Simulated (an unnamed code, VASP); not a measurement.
# CaF2: VASP beside the unnamed code

Wanted: the spread between two codes on one cell, functional and k mesh. The cell is generated by rule, not measured, and may not be a known phase. The structure shown is the end of the unnamed-code relaxation below.

Main program and level: unnamed code; plane waves, with VASP 6.6.1 beside it; PBEsol.

## Step 1: Starting point

It takes space group I4/mmm (No. 139, tetragonal). The conventional cell has a = 3.889 Å, b = 3.889 Å, c = 5.379 Å, α = 90.00°, β = 90.00°, γ = 90.00°. Nearest to F lie 4 Ca at 2.36 Å. Nearest to Ca lie 8 F at 2.36 Å. Farther neighbours and most contacts between anions are not listed.

## Step 2: unnamed code: relaxation, PBEsol

The unnamed code runs on its default PAW (the set named soft_2) files.

This run makes the geometry at which the two programs are then compared.

Contents of input.yaml:

```yaml
crystal:
  lattice:
    - [3.889, 0.0, 0.0]
    - [0.0, 3.889, 0.0]
    - [0.0, 0.0, 5.5170864192]
  atoms:
    - { symbol: F, position: [0.5, 0.0, 0.0] }
    - { symbol: F, position: [0.0, 0.5, 0.0] }
    - { symbol: Ca, position: [0.0, 0.0, 0.25] }
    - { symbol: F, position: [0.5, 0.0, 0.5] }
    - { symbol: F, position: [0.0, 0.5, 0.5] }
    - { symbol: Ca, position: [0.5, 0.5, 0.75] }
kpoints:
  mp_grid: { grid: [6, 6, 4] }
scf:
  occupations: { method: fixed }
  max_iter: 120
hamiltonian:
  xc: pbesol
output: {}
relax:
  f_tol: 0.01
  max_steps: 40
  cell: { fix: [a, b, angles] }
```

On the command line:

```console
dft run input.yaml --threads 4 --pin off --max-ram 10240MiB --backend cpu --events-out ev --progress --plain --runs-dir out
```

Numbers of over 12 decimals in the logs are rounded to 6 here.

The log of the run:

```text
Engine: dft, aarch64-unknown-linux-gnu
Pseudopotentials: kind: paw
Pseudopotential: F, paw, valence charge 7, recommended cutoff 420 eV (normal), F.paw
Pseudopotential: Ca, paw, valence charge 10, recommended cutoff 420 eV (normal), Ca.paw
Functional definition: PBEsol
  exchange = pbesol_x
  correlation = pbesol_c
Crystal: 6 atoms, lattice volume = 83.442 Å³
Basis set: ecut = 420 eV, 1659 PW (Γ), exchange–correlation on 54×54×80 points (8 copies of the dense FFT grid, shifted against one another)
Bands: 30, of which v1, the nominal top of the filled ones, is band 24 counted from 1 (23 counted from 0)
Symmetry: 32 space group operations
Space group: I4/mmm (ITA 139), of the structure as read, at distance tolerance 4.4e-5 Å
k-points: 30 of 144
Non-local potential: F, projectors of the file, l = 0: 2, l = 1: 2, l = 2: 1
Non-local potential: Ca, projectors of the file, l = 0: 3, l = 1: 2, l = 2: 2
PAW form: soft (Blöchl's): semilocal exchange-correlation on the pseudo side does not see the compensation charge
PAW frozen core: F, regenerated for the run's functional, and the local potential with it (the file was generated under x = pbe(κ = 0.804, μ = 0.219515), c = pbe(β = 0.066725))
PAW frozen core: Ca, regenerated for the run's functional, and the local potential with it (the file was generated under x = pbe(κ = 0.804, μ = 0.219515), c = pbe(β = 0.066725))
PAW one-centre angular grid: F, 110 points (default); XC on 64 Gauss nodes
PAW one-centre angular grid: Ca, 110 points (default); XC on 64 Gauss nodes
Initial density: superposition of atomic densities (neutral atoms: chi_scale 0, normalization atom), corrected by the library's trained network
Initial wavefunctions: pseudopotential atomic-orbital guess
Functional: x = pbesol(κ = 0.804, μ = 0.123457), c = pbesol(β = 0.046)
SCF iter   1: F=—  HF=-6801.759505 eV  |F-HF|=—  |Δ(HF+E_count)|=         —  Δρ=1.40e-2  dr2=1.04e-1  ethr=1.77e-3  ⟨swp⟩=5.2  Hψ=3496  notcnv=0  defer=107
preconditioner: auto → Resta (q_TF=auto, 2.488 Å⁻¹)  ε∞=3.3  [insulator: Δε(μ)=6.800 eV  Ē_g=17.850 eV  n_scr=20 (ndim 8)  ℏωp=27.0 eV  f_vac=0.119  ε∞_Penn≈3.3]
SCF iter   2: F=—  HF=-6801.729985 eV  |F-HF|=—  |Δ(HF+E_count)|=   2.95e-2  Δρ=2.78e-3  dr2=2.52e-3  ethr=2.16e-4  ⟨swp⟩=2.2  Hψ=1739  notcnv=0  defer=118
SCF iter   3: F=—  HF=-6801.729527 eV  |F-HF|=—  |Δ(HF+E_count)|=   4.58e-4  Δρ=9.62e-4  dr2=5.16e-4  ethr=5.25e-6  ⟨swp⟩=2.7  Hψ=1494  notcnv=0  defer=88
automatic band count: iteration 3 solves 29 bands in place of 30: the levels show a gap, and the empty bands left out lie too high to hold charge; the band table lists the bands solved (type scf.n_extra_bands for more)
SCF iter   4: F=—  HF=-6801.729602 eV  |F-HF|=—  |Δ(HF+E_count)|=   7.47e-5  Δρ=2.00e-4  dr2=2.40e-5  ethr=1.07e-6  ⟨swp⟩=2.0  Hψ=1624  notcnv=0  defer=90
SCF iter   5: F=—  HF=-6801.729518 eV  |F-HF|=—  |Δ(HF+E_count)|=   8.32e-5  Δρ=2.82e-5  dr2=1.05e-6  ethr=5.01e-8  ⟨swp⟩=2.3  Hψ=1418  notcnv=0  defer=62
SCF iter   6: F=-6801.729521 eV  HF=-6801.729521 eV  |F-HF|=8.17e-8  |Δ(HF+E_count)|=   2.88e-6  Δρ=8.96e-6  dr2=4.97e-8  ethr=2.08e-10  ⟨swp⟩=4.7  Hψ=3168  notcnv=0
SCF 1 converged in 6 iterations: F = -6801.729521 eV  dr2 = 4.97e-8
  greatest PAW one-centre occupation: 0.996 electrons in one spin orbital (limit 2), on the Ca atom at site 5 (counted from 0), in its partial waves of l = 0
relax step   1: F+E_penalty+E_count = -6801.72952131 eV  Δ(F+E_penalty+E_count) = +0.000e0 eV  max|allowed force component| = 8.095e-18 eV/Å  Δτ_max = 0.0000 Å  P = -3.633 GPa  Ω = 83.442 Å³  fix = [a, b, alpha, beta, gamma]  reactions: a -3.514, b -3.514 GPa  (6 SCF iters, dr2 threshold 1.00e-7 eV, accepted)
[...]
relax step   3: F+E_penalty+E_count = -6801.76104633 eV  Δ(F+E_penalty+E_count) = +6.218e-4 eV  max|allowed force component| = 6.939e-18 eV/Å  Δτ_max = 0.0000 Å  P = -1.730 GPa  Ω = 81.489 Å³  energy of the carried Pulay correction = +7.510e-3 eV  fix = [a, b, alpha, beta, gamma]  reactions: a -2.580, b -2.580 GPa  (5 SCF iters, dr2 threshold 6.00e-7 eV, accepted)
[...]
relax step   4: F+E_penalty+E_count = -6801.75484246 eV  Δ(F+E_penalty+E_count) = +6.204e-3 eV  max|allowed force component| = 8.095e-18 eV/Å  Δτ_max = 0.0000 Å  P = -1.889 GPa  Ω = 81.489 Å³  fix = [a, b, alpha, beta, gamma]  reactions: a -2.688, b -2.688 GPa  stress off target by 2.91e-1 GPa on what of the cell is left free  SCF on the basis re-selected at this cell (its energy is not comparable with the rows above)  (6 SCF iters)
[...]
relax step   5: F+E_penalty+E_count = -6801.75553665 eV  Δ(F+E_penalty+E_count) = -6.942e-4 eV  max|allowed force component| = 1.735e-18 eV/Å  Δτ_max = 0.0000 Å  P = -1.744 GPa  Ω = 81.347 Å³  energy of the carried Pulay correction = +5.663e-4 eV  fix = [a, b, alpha, beta, gamma]  reactions: a -2.618, b -2.618 GPa  (4 SCF iters, dr2 threshold 2.12e-7 eV, accepted)
[...]
relax step   6: F+E_penalty+E_count = -6801.75502364 eV  Δ(F+E_penalty+E_count) = +5.130e-4 eV  max|allowed force component| = 1.272e-17 eV/Å  Δτ_max = 0.0000 Å  P = -1.753 GPa  Ω = 81.347 Å³  fix = [a, b, alpha, beta, gamma]  reactions: a -2.621, b -2.621 GPa  stress off target by 1.68e-2 GPa on what of the cell is left free  SCF on the basis re-selected at this cell (its energy is not comparable with the rows above)  (6 SCF iters)
basis re-selected at this cell: Δ(F+E_penalty+E_count) = +5.130e-4 eV, ΔP = -0.009 GPa vs the last step (what re-selecting the basis moved, of the pressure what is left beyond the Pulay correction that the steps carried, after the strain that the cell walked since its last selection, with what the two solves' SCF thresholds leave and, on support functions, any second-order correction that the steps lacked; it is no measure of the basis error at this ecutwfc). The dense FFT grid was sized anew with the basis: this SCF ran on 27×27×36 points, the steps before it on 27×27×40, so part of this shift can come from that change (see relax.cell in the input reference). [rest of the remark cut]
SCF converged after 6 iterations
Free energy (F): -6801.755024 eV
Harris-Foulkes:  -6801.755024 eV  (|F-HF|=1.64e-11)
Internal energy: -6801.755024 eV  (E = F + TS)
E sigma→0 (E₀):  -6801.755024 eV
Fermi energy:    3.315939 eV
--- Per-component energies (eV) ---
  E_band       = -374.755446
  E_kinetic    = 1383.771950
  E_local      = -3568.228084  (includes V_loc(G=0)·N_el)
  E_nonlocal   = 423.670591
  E_hartree    = 1264.659106
  E_xc         = -589.158144
  E_vxc        = -750.237137  (∫ρ·V_xc dr)
  E_paw        = -2448.325792  (= ΣΔE_a)
  E_vpaw       = -393.059066  (= ΣTr[D̂ρ^β])
  E_aug_tail   = 0.008079  (compensation charges beyond the density's cutoff)
  E_ewald      = -3268.560088
  E_core_change = 0.407359  (= ΣΔE_core)
  E_smearing   = -0.000000  (= −TS)
  E_closure    = -0.000000  (closes the sum)
  Σ components = -6801.755024   (vs F -6801.755024, Δ=0.00e0)
--- Forces (eV/Å), atoms counted from 1 ---
  atom   1  F      0.00000000    -0.00000000    -0.00000000
  atom   2  F     -0.00000000     0.00000000     0.00000000
  atom   3  Ca    -0.00000000     0.00000000     0.00000000
  atom   4  F     -0.00000000     0.00000000     0.00000000
  atom   5  F      0.00000000    -0.00000000     0.00000000
  atom   6  Ca    -0.00000000     0.00000000     0.00000000
  max |Σ_I F_I| component: 8.67e-18 eV/Å
--- Stress (GPa, compression-positive) ---
       -2.621233       0.000000       0.000000
        0.000000      -2.621233       0.000000
        0.000000       0.000000      -0.016834
  P = ⅓ Tr σ = -1.7531 GPa (-17.531 kbar)
--- Relaxed structure (4 steps of the walk, 4 accepted, 2 SCFs on fresh bases) ---
  F+E_penalty+E_count = -6801.75502364 eV   max|allowed force component| = 1.272e-17 eV/Å   (the final SCF, on the basis selected at the relaxed cell)
  cell:  # Å, volume = 81.3474 Å³
    - [3.889, 0, 0.0]
    - [0, 3.889, 0.0]
    - [0.0, 0.0, 5.378582]
  atoms:
    - { symbol: F, position: [0.5, 0, 0] }
    - { symbol: F, position: [0, 0.5, 0] }
    - { symbol: Ca, position: [0, 0, 0.25] }
    - { symbol: F, position: [0.5, 0, 0.5] }
    - { symbol: F, position: [0, 0.5, 0.5] }
    - { symbol: Ca, position: [0.5, 0.5, 0.750000] }
```

Run time: 6 s. Hardware: 4 threads of Arm Neoverse V1, shared host; peak memory 0.39 GiB.

Reading the cycles: dr2 is the Hartree energy of the density residual (eV), the measure of convergence; HF is the Harris–Foulkes estimate of the energy, which meets the free energy F at convergence.

## Step 3: VASP: single point, PBEsol

The same cell, functional and mesh now go to VASP, with its own data sets.

Lines of VASP's logs that name or quote its potential files are left out.

Contents of INCAR:

```
SYSTEM = CaF2
PREC = Accurate
ENCUT = 520
EDIFF = 1E-7
ISMEAR = 0
SIGMA = 0.01
LREAL = .FALSE.
LASPH = .TRUE.
NELM = 80
ALGO = Normal
ISIF = 2
LWAVE = .FALSE.
LCHARG = .FALSE.
GGA = PS
NBANDS = 33
```

Contents of POSCAR:

```
CaF2
1.0
    3.8890000000      0.0000000000      0.0000000000
    0.0000000000      3.8890000000      0.0000000000
    0.0000000000      0.0000000000      5.3785817252
F Ca
4 2
Direct
    0.5000000000      0.0000000000      0.0000000000
    0.0000000000      0.5000000000      0.0000000000
    0.5000000000      0.0000000000      0.5000000000
    0.0000000000      0.5000000000      0.5000000000
    0.0000000000      0.0000000000      0.2500000000
    0.5000000000      0.5000000000      0.7500000000
```

Contents of KPOINTS:

```
regular mesh
0
G
  6 6 4
  0 0 0
```

PAW data sets: F and Ca_sv (PBE family, release 64).

On the command line:

```console
mpirun -np 1 vasp_std > vasp.out
```

The log of the run:

```text
[banner, memory and clock lines left out]
POSCAR found type information on POSCAR F Ca
 POSCAR found :  2 types and       6 ions
|                                                                             |
|                                                                             |
|     You enforced a specific xc type in the INCAR file but a different       |
|     [... a line on the potential file left out ...]
|     I HOPE YOU KNOW WHAT YOU ARE DOING!                                     |
|                                                                             |

 LDA part: xc-table for (Slater+PW92), standard interpolation
 POSCAR, INCAR and KPOINTS ok, starting setup
 FFT: planning ... GRIDC
 FFT: planning ... GRID_SOFT
 FFT: planning ... GRID
 WAVECAR not read
 entering main loop
N       E                     dE             d eps       ncg     rms          rms(c)
DAV:   1     0.502252459055E+03    0.50225E+03   -0.25813E+04  1980   0.148E+03
DAV:   2    -0.434634174354E+01   -0.50660E+03   -0.49070E+03  2609   0.427E+02
DAV:   3    -0.352007635613E+02   -0.30854E+02   -0.30709E+02  2509   0.110E+02
DAV:   4    -0.379399449932E+02   -0.27392E+01   -0.27371E+01  3489   0.182E+01
DAV:   5    -0.379606246892E+02   -0.20680E-01   -0.20679E-01  2498   0.200E+00    0.104E+01
DAV:   6    -0.357604619519E+02    0.22002E+01   -0.97902E+00  2324   0.168E+01    0.442E+00
DAV:   7    -0.357599407718E+02    0.52118E-03   -0.51668E-01  2777   0.419E+00    0.233E+00
DAV:   8    -0.357767014301E+02   -0.16761E-01   -0.60942E-02  2362   0.214E+00    0.395E-01
DAV:   9    -0.357849303398E+02   -0.82289E-02   -0.18103E-02  2529   0.810E-01    0.170E-01
DAV:  10    -0.357873432534E+02   -0.24129E-02   -0.40327E-03  2640   0.305E-01    0.748E-02
DAV:  11    -0.357873081440E+02    0.35109E-04   -0.36136E-04  2575   0.132E-01    0.214E-02
DAV:  12    -0.357873258911E+02   -0.17747E-04   -0.61179E-05  2889   0.441E-02    0.423E-03
DAV:  13    -0.357873271517E+02   -0.12606E-05   -0.59443E-06  2692   0.137E-02    0.574E-03
DAV:  14    -0.357873262932E+02    0.85846E-06   -0.13407E-06  2410   0.927E-03    0.961E-04
DAV:  15    -0.357873262773E+02    0.15910E-07   -0.78755E-08  1659   0.197E-03
   1 F= -.35787326E+02 E0= -.35787326E+02  d E =-.791086E-26
```

Parts of OUTCAR (step 3):

```text
 ion  position               nearest neighbor table
   1  0.500  0.000  0.000-   5 2.36   6 2.36   6 2.36   5 2.36
   2  0.000  0.500  0.000-   5 2.36   6 2.36   5 2.36   6 2.36
   3  0.500  0.000  0.500-   5 2.36   6 2.36   6 2.36   5 2.36
   4  0.000  0.500  0.500-   5 2.36   6 2.36   5 2.36   6 2.36
   5  0.000  0.000  0.250-   1 2.36   2 2.36   3 2.36   4 2.36   2 2.36   4 2.36   1 2.36   3 2.36

   6  0.500  0.500  0.750-   1 2.36   2 2.36   3 2.36   4 2.36   1 2.36   3 2.36   2 2.36   4 2.36

   2 primitive cells build up your supercell.

   2 primitive cells build up your supercell.

----------------------------------------------------------------------------------------

  volume of cell :      40.6737

  direct lattice vectors                    reciprocal lattice vectors
    -1.944500000 -1.944500000 -2.689290863     0.000000000 -0.257135510 -0.185922619
     1.944500000  1.944500000 -2.689290863     0.257135510 -0.000000000 -0.185922619
     1.944500000 -1.944500000  2.689290863     0.257135510 -0.257135510  0.000000000

 Following reciprocal coordinates:
            Coordinates               Weight
  0.000000  0.000000  0.000000      1.000000
  0.166667  0.000000  0.000000      4.000000
  0.333333  0.000000  0.000000      4.000000
[...]
25       7.2803      0.00000
     26       7.3641      0.00000
     27       8.6187      0.00000
     28       8.6223      0.00000
     29       8.6529      0.00000
     30       8.9328      0.00000
     31       9.0288      0.00000
     32       9.1716      0.00000
     33       9.8259      0.00000

 k-point    19 :       0.5000    0.3333    0.2500
  band No.  band energies     occupation
      1     -36.8374      2.00000
      2     -36.8374      2.00000
      3     -21.1099      2.00000
      4     -21.1099      2.00000
      5     -20.5799      2.00000
      6     -20.5799      2.00000
      7     -17.9983      2.00000
      8     -17.9983      2.00000
      9     -17.8316      2.00000
     10     -17.8316      2.00000
     11     -17.3638      2.00000
     12     -17.3638      2.00000
     13      -3.4928      2.00000
     14      -3.4928      2.00000
     15      -2.8412      2.00000
     16      -2.8412      2.00000
     17      -2.6639      2.00000
     18      -2.6639      2.00000
     19      -1.6033      2.00000
     20      -1.6033      2.00000
     21      -1.4953      2.00000
     22      -1.4953      2.00000
     23      -1.3377      2.00000
     24      -1.3377      2.00000
     25       7.2352      0.00000
     26       7.2352      0.00000
     27       8.6116      0.00000
     28       8.6116      0.00000
     29       8.7272      0.00000
     30       8.7272      0.00000
     31       9.2531      0.00000
     32       9.2531      0.00000
     33       9.8110      0.00000

 k-point    20 :       0.5000    0.5000    0.2500
  band No.  band energies     occupation
      1     -36.8347      2.00000
      2     -36.8347      2.00000
      3     -21.1568      2.00000
      4     -21.1568      2.00000
      5     -20.5604      2.00000
      6     -20.5604      2.00000
      7     -18.0238      2.00000
      8     -18.0238      2.00000
      9     -17.8504      2.00000
     10     -17.8504      2.00000
     11     -17.2990      2.00000
     12     -17.2990      2.00000
     13      -3.6713      2.00000
     14      -3.6713      2.00000
     15      -2.8696      2.00000
     16      -2.8696      2.00000
     17      -2.5926      2.00000
     18      -2.5926      2.00000
     19      -1.5665      2.00000
     20      -1.5665      2.00000
     21      -1.4789      2.00000
     22      -1.4789      2.00000
     23      -1.1552      2.00000
     24      -1.1552      2.00000
     25       7.1112      0.00000
     26       7.1112      0.00000
     27       8.4486      0.00000
     28       8.4486      0.00000
     29       8.8315      0.00000
     30       8.8315      0.00000
     31       9.3191      0.00000
     32       9.3191      0.00000
     33       9.8098      0.00000

 k-point    21 :       0.0000    0.0000    0.5000
  band No.  band energies     occupation
      1     -36.8569      2.00000
      2     -36.8569      2.00000
      3     -21.0620      2.00000
      4     -21.0620      2.00000
      5     -20.2810      2.00000
      6     -20.2810      2.00000
      7     -17.9604      2.00000
      8     -17.9604      2.00000
      9     -17.9604      2.00000
     10     -17.9604      2.00000
     11     -17.5678      2.00000
     12     -17.5678      2.00000
     13      -3.0240      2.00000
     14      -3.0240      2.00000
     15      -3.0240      2.00000
     16      -3.0240      2.00000
     17      -2.6863      2.00000
     18      -2.6863      2.00000
     19      -2.2209      2.00000
     20      -2.2209      2.00000
     21      -1.3683      2.00000
     22      -1.3683      2.00000
     23      -1.3683      2.00000
     24      -1.3683      2.00000
     25       7.5169      0.00000
     26       7.5169      0.00000
     27       8.2553      0.00000
     28       8.2553      0.00000
     29       8.4515      0.00000
     30       8.4515      0.00000
     31       9.4911      0.00000
     32       9.4911      0.00000
     33       9.9574      0.00000

 [... further k-points ...]

------------------------ aborting loop because EDIFF is reached ----------------------------------------

  FORCE on cell =-STRESS in cart. coord.  units (eV):
  Direction    XX          YY          ZZ          XY          YZ          ZX
  --------------------------------------------------------------------------------------
  augment   125.18146   125.18146   125.31156     0.00000     0.00000     0.00000
  -------------------------------------------------------------------------------------
  Total       -1.2056246     -1.2056246      0.1077464      0.0000000      0.0000000      0.0000000
  in kB      -23.7453742    -23.7453742      2.1221192      0.0000000      0.0000000      0.0000000
  external PRESSURE =     -15.1228764 kB  Pullay stress =       0.0000000 kB

 VOLUME and BASIS-vectors are now :
 -----------------------------------------------------------------------------
  energy-cutoff  :      520.00
  volume of cell :       81.35
      direct lattice vectors                 reciprocal lattice vectors
     3.889000000  0.000000000  0.000000000     0.257135510  0.000000000  0.000000000
     0.000000000  3.889000000  0.000000000     0.000000000  0.257135510  0.000000000
     0.000000000  0.000000000  5.378581725     0.000000000  0.000000000  0.185922619

 POSITION                                       TOTAL-FORCE (eV/Angst)
 -----------------------------------------------------------------------------------
      1.94450      0.00000      0.00000         0.000000      0.000000     -0.000000
      0.00000      1.94450      0.00000         0.000000     -0.000000      0.000000
      1.94450      0.00000      2.68929        -0.000000     -0.000000      0.000000
      0.00000      1.94450      2.68929        -0.000000      0.000000      0.000000
      0.00000      0.00000      1.34465         0.000000     -0.000000     -0.000000
      1.94450      1.94450      4.03394        -0.000000      0.000000      0.000000
 -----------------------------------------------------------------------------------
    total drift:                                0.000000      0.000000      0.000000

  FREE ENERGIE OF THE ION-ELECTRON SYSTEM (eV)
  ---------------------------------------------------
  free  energy   TOTEN  =       -35.7873262773 eV

  energy  without entropy=      -35.7873262773  energy(sigma->0) =      -35.78732628

[... 3 further parts left out ...]
```

The run ends at a pressure of -1.51 GPa.

## Step 4: Differences

Known differences besides the potentials themselves: fixed occupations in the unnamed code, narrow Gaussian smearing in VASP; the cutoff is 420 eV in the unnamed code and 520 eV in VASP; the unnamed code makes its cores anew for this functional, VASP keeps those of its PBE data sets; the unnamed code's pressure holds a Pulay correction, VASP's none. Total energies have different zeros and are not compared.

Both answers:

```csv
quantity,unnamed code,VASP,difference
pressure (GPa),-1.75,-1.51,-0.24
gap on the k mesh (eV),7.027,7.004,+0.023
```

A gap on the mesh is an upper bound, since the band edges may lie between its points.

## Step 5: What came out

```yaml
difference_in_gap_on_the_k_mesh_single_point_pbesol: 0.023 eV
```

What this shows: The difference in gap on the k mesh is 0.023 eV (single point, PBEsol), within the 0.08 eV picked in this series as the mark of a large difference. 1 further pair of this series is not shown here. Such differences can come from data sets, numerical settings and the points named under the comparisons, not from the functional's error against experiment.

[Lines on the potential files, build, host, timing and source positions are cut from VASP's logs without a mark.]

[Logs are printed without paths, hosts, clocks, repeated set-up lines and the standing remarks that a program may print on its own settings, such as how far it seeks lower states.]

[Hosts, paths, dates, database ids (printed as entryN), source tags and the programs' standing remarks are cut or masked in the printed files.]

[VASP runs that did not converge can be left out without a line of their own.]
